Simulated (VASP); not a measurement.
Method: PBE GGA, VASP's PBE PAW potentials (set 64) (plane waves; VASP).

Input for VASP

### INCAR
```
# general
SYSTEM =HfS2
PREC   =Accurate
ENCUT  =400
LREAL  =F
LASPH  =T
ISYM   =-1

# electronic loop
EDIFF  =1E-6
NELM   =100
ALGO   =Normal
LMAXMIX=6

# smearing
ISMEAR =0
SIGMA  =0.05

# functional
GGA    =PE

# ions
ISIF   =2

# output
LWAVE  =F
LCHARG =F
```

### POSCAR
```
HfS2
11.70
  0.1551282051  -0.2686899145   0.0000000000
  0.1551282051   0.2686899145   0.0000000000
  0.0000000000   0.0000000000   0.5000000000
Hf S
1 2
Direct
  0.0000000000   0.0000000000   0.0000000000
  0.3333330000   0.6666670000   0.2500000000
  0.6666670000   0.3333330000   0.7500000000
```

KPOINTS:
```
Automatic mesh
0
G
 8 8 4
```

POTCAR, in this order: Hf_pv S (PBE.64 set). Program: vasp_std.

Q: What does the run give for the energy per atom (σ→0)?

A: 
```
Quantity                        Value
---------------------  --------------
energy per atom (σ→0)  -7.627 eV/atom
```

**OSZICAR**
```
...
DAV:   8    -0.228844249561E+02    0.42548E-01   -0.20971E-01  9290   0.298E+00    0.170E+00
DAV:   9    -0.228806625510E+02    0.37624E-02   -0.30703E-02 10639   0.110E+00    0.730E-01
DAV:  10    -0.228807538754E+02   -0.91324E-04   -0.28740E-03 10277   0.323E-01    0.289E-01
DAV:  11    -0.228808540742E+02   -0.10020E-03   -0.50348E-04 10662   0.142E-01    0.410E-01
DAV:  12    -0.228808074870E+02    0.46587E-04   -0.18819E-04  9668   0.753E-02    0.537E-02
DAV:  13    -0.228808095279E+02   -0.20409E-05   -0.83652E-06 10487   0.220E-02    0.835E-03
DAV:  14    -0.228808097038E+02   -0.17591E-06   -0.90134E-07  7690   0.654E-03
   1 F= -.22880810E+02 E0= -.22880810E+02  d E =-.443620E-14
```

The compound is HfS2 in the 1T layered structure. The cell was not relaxed at this level. The run is one of a series of settings (ISYM = -1 against the base run), some of them coarse on purpose.
